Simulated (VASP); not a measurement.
Calculation: PBE GGA, VASP's PBE PAW potentials (set 64) (plane waves; VASP 6.6.1). Each cell was relaxed at this level.

Task: Which of these has an imaginary mode at Γ in this calculation?
A) ZnO, P6_3mc (186)
B) PbO2, P4_2/mnm (136)
C) NaCl, Fm-3m (225)
D) Tc, P6_3/mmc (194)

Result: B, PbO2, P4_2/mnm (136). Its optical Γ-point modes are 60i, 84, 129 (×2), 164 (×2), 250, 351 (×2), 355, 438, 453 (×2), 481, 583 cm⁻¹. Rutile-type PbO2 nonetheless exists as the mineral plattnerite. PBE leaves it almost without a gap (0.03 eV), and the k-mesh was only 5×5×7, so this small imaginary value may depend on the mesh and doesn't show that the real crystal is unstable.
